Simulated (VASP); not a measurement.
YAu2: relaxation of cell and atoms with LDA

YAu2:

```
CELL_PARAMETERS angstrom
4.24998 0.00000 0.00000
0.00000 4.24998 0.00000
0.00000 0.00000 4.21099
ATOMIC_POSITIONS crystal
Y 0.00000 0.00000 0.00000
Au 0.00000 0.50000 0.50000
Au 0.50000 0.00000 0.50000
```

The cell was built by a generator and needn't be a form met in nature.

- Program: VASP 6.6.1
- Task: relaxation of cell and atoms
- Functional: LDA
- Potentials or basis: VASP PAW LDA potentials, release 64 (Y_sv, Au)
- Cutoff: 600 eV
- k mesh: 6 × 6 × 6
- Occupations: fermi-dirac, width 0.05 eV
- Spin: no spin polarisation
- Further INCAR settings: ALGO = Normal; EDIFF = 1e-07; IBRION = 2; EDIFFG = -0.01; NSW = 60; ISIF = 3

The relaxed volume is 23.11 Å³/atom and the relaxed cell is a = 4.052 Å, b = 4.052 Å, c = 4.223 Å, α = 90.00°, β = 90.00°, γ = 90.00°. The space group after relaxing (to 0.05 Å) is P4/mmm (No. 123) and the energy gained by relaxing is 47.6 meV/atom. The ionic steps are 7 and the pressure after relaxing is 0.0 GPa. The band gap on the k mesh is none (metal or under the smearing width).

Step by step:
```csv
step,energy change (eV),largest force (eV/Å),pressure (GPa),volume (Å³)
1,0.0000,0.0000,-6.28,76.06
2,-0.0502,0.0000,6.59,65.64
3,-0.1315,0.0000,-0.03,69.92
4,-0.1315,0.0000,0.12,69.80
5,-0.1361,0.0000,0.11,69.70
6,-0.1423,0.0000,0.01,69.42
7,-0.1427,0.0000,-0.01,69.32
```

Final structure:
```
Y Au
1.0
     4.05162    0.00000    0.00000
     0.00000    4.05162    0.00000
     0.00000    0.00000    4.22288
Y Au
1 2
Direct
  0.00000 0.00000 0.00000
  0.00000 0.50000 0.50000
  0.50000 0.00000 0.50000
```

Levels at points of the mesh, in eV from the Fermi level:
```tsv
k point	band 15	band 16	band 17	band 18	band 19	band 20
(0.00, 0.00, 0.00)	-2.10	0.87	1.88	2.46	2.74	2.74
(0.50, 0.00, 0.00)	-4.19	-3.67	0.79	1.66	1.90	3.53
(0.50, 0.50, 0.00)	-2.76	-2.08	-0.01	-0.01	0.40	0.40
(0.00, 0.00, 0.50)	-3.08	-2.10	-0.55	0.01	0.01	2.32
(0.50, 0.00, 0.50)	-4.34	-3.03	-1.32	0.83	1.68	2.53
(0.50, 0.50, 0.50)	-0.40	-0.40	-0.18	0.27	1.52	1.52
```

It took 2.7 min on 1 thread of Intel(R) Xeon(R) Platinum 8488C (Sapphire Rapids), with other jobs on the host, peak memory 0.24 GiB.

Spin-orbit coupling is left out, which matters for the levels of Au.
